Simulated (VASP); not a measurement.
Method: HSE06 screened hybrid, VASP's PBE PAW potentials (set 64) (plane waves; VASP 6.6.1). For the first row: Numerical set-up: 520 eV cut-off, 6×6×6 Γ-centred mesh, Gaussian smearing of 0.050 eV, potentials In_d As.

```
system              energy (eV/atom)
------------------  ----------------
InAs (zinc blende)           -4.6226
In atom                      -0.6070
As atom                      -2.8793
```

Atoms are spin-polarised in a large box without symmetry, with the spin fixed by Hund's rule, and may not be in the lowest state of each functional; no zero-point energy is added.

**Question.** What is the cohesive energy per atom of InAs?

**Answer.** The references average (1×(-0.6070) + 1×(-2.8793))/2 = -1.7431 eV, so the cohesive energy is -1.7431 − (-4.6226) = 2.879 eV/atom.

The cell's shape comes from a PBE relaxation.
